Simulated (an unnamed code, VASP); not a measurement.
# InTe: VASP beside the unnamed code, part 2 of 2

Wanted: the spread between two codes on one cell, functional and k mesh. The cell is taken from a series of runs on this material, whose earlier steps may have relaxed, scaled, displaced or heated it; both programs get it as it stands.

VASP 6.6.1 and the unnamed code.

So far: Set-up; VASP: zone-centre phonons, PBE.

## 3. The unnamed code: zone-centre phonons, PBE

Level of this step: the unnamed code beside VASP: Kohn-Sham DFT, plane waves, PBE (unnamed code).

The unnamed code runs on its PAW soft_1 files.

The same cell, functional and mesh now go to the unnamed code, which takes its cutoff from its data sets.

Input file input.yaml:

```yaml
crystal:
  lattice:
    - [4.3394069486, 0.0, 0.0]
    - [-2.1697034743, 3.7580366549, 0.0]
    - [0.0, 0.0, 34.500008]
  atoms:
    - { symbol: In, position: [0.3333333333, 0.6666666667, 0.3596979275] }
    - { symbol: In, position: [0.3333333333, 0.6666666667, 0.277983084] }
    - { symbol: Te, position: [0.6666666667, 0.3333333333, 0.400467307] }
    - { symbol: Te, position: [0.6666666667, 0.3333333333, 0.2372137045] }
  periodic: [true, true, false]
kpoints:
  mp_grid: { grid: [9, 9, 1] }
hamiltonian:
  xc: pbe
  pseudopotentials: { kind: paw, paw: { folder: soft_1 } }
scf:
  occupations: { method: fixed }
output:
  eigenvalues: true
phonons:
  method: dfpt
```

Run with:

```sh
> dft run input.yaml --threads 4 --pin off --max-ram 16384MiB --backend cpu --events-out ev --progress --plain --runs-dir out
```

Numbers of over 12 decimals in the logs are rounded to 6 here.

What it wrote:

```text
Warning: crystal.symmetry: narrowed to the stabiliser of the run's FFT grids — unitary ops 12 → 6. A phonons.method: dfpt run fills in the rows of the dynamical matrix that it does not solve by its symmetry operations, which is exact only for operations that map its FFT grids onto themselves: filled in by any other, the frequencies could depend on the order in which like atoms are typed, or, by more than the grids' own error, on where the crystal sits among the grids' points. Excluded: 6 operations. The run can therefore solve more perturbations, solve them on more k-points, or both, and cost more. [rest of the remark cut]
Engine: dft, x86_64-unknown-linux-gnu
Pseudopotentials: kind: paw
Pseudopotential: In, paw, valence charge 13, recommended cutoff 420 eV (normal), soft_1/In.paw
Pseudopotential: Te, paw, valence charge 16, recommended cutoff 420 eV (normal), soft_1/Te.paw
Functional definition: PBE
  parameter kappa = 0.804
  parameter beta = 0.066725
  exchange = pbe_x(kappa = kappa, mu = beta*pi^2/3)
  correlation = pbe_c(beta = beta)
Crystal: 4 atoms, lattice volume = 562.614 Å³
Basis set: ecut = 420 eV, 11089 PW (Γ), exchange–correlation on 60×60×480 points (8 copies of the dense FFT grid, shifted against one another)
Bands: 35, of which v1, the nominal top of the filled ones, is band 29 counted from 1 (28 counted from 0)
Symmetry: 12 space group operations
k-points: 25 of 81 (irreducible under 2 space group operations, time reversal used)
Non-local potential: In, projectors of the file, l = 0: 2, l = 1: 2, l = 2: 2, l = 3: 1
Non-local potential: Te, projectors of the file, l = 0: 2, l = 1: 2, l = 2: 2, l = 3: 1
PAW form: soft (Blöchl's): semilocal exchange-correlation on the pseudo side does not see the compensation charge
PAW one-centre angular grid: In, 590 points (default); XC on 64 Gauss nodes
PAW one-centre angular grid: Te, 590 points (default); XC on 64 Gauss nodes
Initial density: superposition of atomic densities (neutral atoms: chi_scale 0, normalization atom)
Initial wavefunctions: pseudopotential atomic-orbital guess
Functional: x = pbe(κ = 0.804, μ = 0.219515), c = pbe(β = 0.066725)
iter 1 solved again at ethr=1.58e-3 eV; its pass at ethr=3.10e-3 eV (dr2=9.17e-1 eV) is discarded
SCF iter   1: F=—  HF=-25157.464012 eV  |F-HF|=—  |Δ(HF+E_count)|=         —  Δρ=1.04e-2  dr2=9.18e-1  ethr=1.58e-3  ⟨swp⟩=1.4  Hψ=4751  notcnv=0  defer=97
preconditioner: auto → Resta (q_TF=auto, 1.868 Å⁻¹)  ε∞=1.6  [insulator: Δε(μ)=1.542 eV  Ē_g=12.870 eV  n_scr=74 (ndim 8)  ℏωp=9.7 eV  f_vac=0.717  ε∞_Penn≈1.6  vacuum switching on, ρ_ref=1.2e-2 e/Å³]
SCF iter   2: F=—  HF=-25157.318575 eV  |F-HF|=—  |Δ(HF+E_count)|=   1.45e-1  Δρ=5.72e-3  dr2=3.00e-1  ethr=1.58e-3  ⟨swp⟩=4.2  Hψ=1582  notcnv=0  defer=100
SCF iter   3: F=—  HF=-25157.323691 eV  |F-HF|=—  |Δ(HF+E_count)|=   5.12e-3  Δρ=3.12e-3  dr2=2.26e-1  ethr=5.18e-4  ⟨swp⟩=4.2  Hψ=1886  notcnv=0  defer=100
SCF iter   4: F=—  HF=-25157.290677 eV  |F-HF|=—  |Δ(HF+E_count)|=   3.30e-2  Δρ=9.39e-4  dr2=4.04e-3  ethr=3.90e-4  ⟨swp⟩=3.0  Hψ=1077  notcnv=0  defer=100
SCF iter   5: F=—  HF=-25157.293166 eV  |F-HF|=—  |Δ(HF+E_count)|=   2.49e-3  Δρ=3.61e-4  dr2=8.90e-4  ethr=6.96e-6  ⟨swp⟩=3.4  Hψ=1983  notcnv=0  defer=100
SCF iter   6: F=—  HF=-25157.293075 eV  |F-HF|=—  |Δ(HF+E_count)|=   9.09e-5  Δρ=1.64e-4  dr2=1.03e-4  ethr=1.53e-6  ⟨swp⟩=2.1  Hψ=1391  notcnv=0  defer=100
SCF iter   7: F=—  HF=-25157.293135 eV  |F-HF|=—  |Δ(HF+E_count)|=   6.00e-5  Δρ=4.34e-5  dr2=1.84e-5  ethr=1.78e-7  ⟨swp⟩=3.4  Hψ=1896  notcnv=0  defer=100
SCF iter   8: F=—  HF=-25157.293132 eV  |F-HF|=—  |Δ(HF+E_count)|=   3.53e-6  Δρ=1.58e-5  dr2=2.39e-6  ethr=3.16e-8  ⟨swp⟩=2.7  Hψ=1728  notcnv=0  defer=100
SCF iter   9: F=—  HF=-25157.293228 eV  |F-HF|=—  |Δ(HF+E_count)|=   9.60e-5  Δρ=3.14e-6  dr2=5.72e-8  ethr=4.12e-9  ⟨swp⟩=3.0  Hψ=1721  notcnv=0  defer=100
SCF iter  10: F=—  HF=-25157.293228 eV  |F-HF|=—  |Δ(HF+E_count)|=   3.30e-9  Δρ=1.05e-6  dr2=7.78e-9  ethr=9.86e-11  ⟨swp⟩=2.9  Hψ=1837  notcnv=0  defer=100
SCF iter  11: F=-25157.293228 eV  HF=-25157.293228 eV  |F-HF|=6.91e-11  |Δ(HF+E_count)|=  6.37e-10  Δρ=8.01e-8  dr2=3.96e-11  ethr=1.00e-12  ⟨swp⟩=27.7  Hψ=10007  notcnv=0
SCF 1 converged in 11 iterations: F = -25157.293228 eV  dr2 = 3.96e-11
  greatest PAW one-centre occupation: 0.998 electrons in one spin orbital (limit 2), on the Te atom at site 3 (counted from 0), in its partial waves of l = 2
DFPT response loops at Γ: preconditioner auto → none (the input reference at scf.mixing.eps_inf says where Resta's filter doesn't serve); β = 0.50; Broyden in place of MSR1
SCF converged after 11 iterations
Free energy (F): -25157.293228 eV
Harris-Foulkes:  -25157.293228 eV  (|F-HF|=6.91e-11)
Internal energy: -25157.293228 eV  (E = F + TS)
E sigma→0 (E₀):  -25157.293228 eV
Fermi energy:    -5.453471 eV
--- Per-component energies (eV) ---
  E_band       = -1384.923470
  E_kinetic    = 778.785281
  E_local      = -116831.467097  (includes V_loc(G=0)·N_el)
  E_nonlocal   = 786.237193
  E_hartree    = 57804.843599
  E_xc         = -528.915380
  E_vxc        = -379.934590  (∫ρ·V_xc dr)
  E_paw        = -17762.015950  (= ΣΔE_a)
  E_vpaw       = -1348.232594  (= ΣTr[D̂ρ^β])
  E_aug_tail   = 0.000492  (compensation charges beyond the density's cutoff)
  E_ewald      = 50595.238634
  E_smearing   = -0.000000  (= −TS)
  E_closure    = 0.000000  (closes the sum)
  Σ components = -25157.293228   (vs F -25157.293228, Δ=0.00e0)
--- Band table (eV; the first three rows and the last of 25) ---
  k-point 0: bands = [... 25 lower, -5.7461, -5.6406, -5.6406, -5.5033, -3.9286, -3.0475, -1.5533 (-1.5533°), -1.5533 (-1.5533°), ... 2 higher]
  k-point 1: bands = [... 25 lower, -6.2978, -5.9093, -5.7839, -5.4535, -3.3894, -2.5547, -1.8499 (-1.8499°), -1.3904 (-1.3904°), ... 2 higher]
  k-point 2: bands = [... 25 lower, -6.9654, -6.2634, -6.1016, -5.5523, -3.1266, -2.9427, -1.3008 (-1.3008°), -1.1312 (-1.1312°), ... 2 higher]
  k-point 24: bands = [... 25 lower, -7.5590, -7.2682, -6.8024, -6.0091, -3.0165, -2.6281, -1.8763, -0.7435, ... 2 higher]
  ° read free of the cell's end (the report's vacuum.weakly_bound_levels)
--- Phonons (Γ-DFPT): 8 representative perturbations + reference, on 25 of 81 k-points (Σ response iterations 32) ---
  ASR residual: 5.701e-5 → 0.000e0 eV/Å²; symmetrization residual: 7.167e-5 eV/Å²
  The last average, over the group as it would stand without the narrowing to the FFT grids, took up to 2.048e-5 eV/Å² of the zone centre's force constants
  ASR residual per site (eV/Å²): 3.20e-5 5.70e-5 3.22e-5 3.77e-5
  Γ frequencies (cm⁻¹): 0.00 0.00 0.00 31.26 31.26 80.47 132.31 132.31 136.61 136.61 156.03 196.83
  non-analytic LO–TO correction: not included (Born effective charges unavailable; polar crystals: no LO–TO splitting at Γ)
```

Run time: 89 s. Hardware: 4 threads of Intel Xeon Platinum 8488C (Sapphire Rapids), shared host; peak memory 2.2 GiB.

## 4. Differences

Known differences besides the potentials themselves: fixed occupations in the unnamed code, narrow Gaussian smearing in VASP; the unnamed code cuts the interaction across the vacuum, VASP repeats the sheet without a dipole correction; the data sets hold 58 valence electrons in the unnamed code (on its PAW soft_1 files) and 38 in VASP; the cutoff is 420 eV in the unnamed code and 500 eV in VASP. Total energies have different zeros and are not compared.

Compared:

```csv
quantity,unnamed code,VASP,difference
optical mode 1 to 2 (cm⁻¹),31.3,30.3,+1.0
optical mode 3 (cm⁻¹),80.5,77.7,+3.55 %
optical mode 4 to 5 (cm⁻¹),132.3,132.2,+0.07 %
optical mode 6 to 7 (cm⁻¹),136.6,136.5,+0.05 %
optical mode 8 (cm⁻¹),156.0,154.7,+0.87 %
optical mode 9 (cm⁻¹),196.8,197.0,-0.07 %
```

Modes are paired by rising frequency, not by their patterns, so a pair may set unlike modes beside each other; they are those without the splitting of longitudinal modes. Where the cell holds vacuum, a pressure given here is an average over it and none of the material.

## 5. Results

| Quantity | Value |
| --- | --- |
| r.m.s. difference of the optical zone-centre modes, each program's sorted by frequency (zone-centre phonons, PBE) | 1.1 cm⁻¹ |
| difference in optical mode 3 (zone-centre phonons, PBE) | +3.6 % |

In words: The r.m.s. difference of the optical zone-centre modes, each program's sorted by frequency is 1.1 cm⁻¹ (zone-centre phonons, PBE). The data sets hold unlike numbers of valence electrons (58 in the unnamed code and 38 in VASP), so part of the differences may come from the potentials. Among the rows given in per cent, the largest difference of the zone-centre phonons, PBE pair is in optical mode 3, +3.6 %. How closely two codes agree says nothing of how well the functional describes the real material.

[Lines on the potential files, build, host, timing and source positions are cut from VASP's logs without a mark.]

[Logs are printed without paths, hosts, clocks, repeated set-up lines and the standing remarks that a program may print on its own settings, such as how far it seeks lower states.]

[Hosts, paths, dates, database ids (printed as entryN), source tags and the programs' standing remarks are cut or masked in the printed files.]

[VASP runs that did not converge can be left out without a line of their own.]
